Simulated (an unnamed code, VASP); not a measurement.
## Two plane-wave programs on RuBrCl

The input INCAR:

```
PREC = Accurate
ENCUT = 520
EDIFF = 1E-6
ISMEAR = 0
SIGMA = 0.01
LREAL = F
LASPH = T
NELM = 60
ALGO = Normal
ISIF = 2
LWAVE = F
LCHARG = T
LDIPOL = T
IDIPOL = 3
DIPOL = 0.5 0.5 0.296
GGA = CA
LELF = T
LVHAR = T
LVACPOTAV = T
NBANDS = 21
```

KPOINTS

```
regular mesh
0
Gamma
  12 12 1
```

Contents of POSCAR:

```
RuBrCl
1.0
    3.5244030017      0.0000000000      0.0000000000
   -1.7622015008      3.0522225326      0.0000000000
    0.0000000000      0.0000000000     30.4143633616
Ru Cl Br
1 1 1
Direct
    0.3333333333      0.6666666667      0.2900895916
    0.6666666667      0.3333333333      0.3493763187
    0.6666666667      0.3333333333      0.2482725467
```

Input for the unnamed code:

```yaml
crystal:
  lattice:
    - [3.5244030017, 0.0, 0.0]
    - [-1.7622015008, 3.0522225326, 0.0]
    - [0.0, 0.0, 30.4143633616]
  atoms:
    - { symbol: Ru, position: [0.3333333333, 0.6666666667, 0.2900895916] }
    - { symbol: Cl, position: [0.6666666667, 0.3333333333, 0.3493763187] }
    - { symbol: Br, position: [0.6666666667, 0.3333333333, 0.2482725467] }
  periodic: [true, true, false]
kpoints:
  mp_grid: { grid: [12, 12, 1] }
  band_path:
    path:
      - [0.0, 0.0, 0.0]
      - [0.5, 0.0, 0.0]
      - [0.3333333333, 0.3333333333, 0.0]
      - [-0.135417, 0.270833, 0.0]
    npoints: 1
hamiltonian:
  xc: lda
scf:
  occupations: { method: fixed }
  n_extra_bands: 4
output:
  forces: true
  stress: true
  eigenvalues: true
```

Alike in both runs: task single point; functional LDA; k mesh 12 × 12 × 1; no spin polarisation.

|  | VASP | unnamed code |
| --- | --- | --- |
| version | VASP 6.6.1 | unnamed code |
| potentials or method | VASP PAW LDA potentials, release 64 (Ru_pv, Cl, Br) | plane waves, PAW |
| plane-wave cutoff (eV) | 520 | 420 |
| occupations | gaussian, width 0.01 eV | fixed |
| valence electrons in the cell | 28 | 30 |

```tsv
	VASP	unnamed code	unnamed code less VASP
gap on the k mesh at the Fermi level (eV)	0.33	0.33	+0.002
rms of the force components (eV/Å)	0.334	0.354	+0.0193
```

Atom by atom the forces differ by 0.020 eV/Å (rms over components). The two sets of potentials don't hold the same shells in valence.

Cost of the runs:

- unnamed code: 5.2 s of wall time on 4 threads of an Arm Neoverse V1, started by `dft run input.yaml --threads 4 --pin off --max-ram 5529MiB --backend cpu --events-out ev --progress --plain --runs-dir out`.

Each run was timed once on a host shared with other jobs, which can slow it. A time includes anything else that the run computed. The unnamed code was a development build.
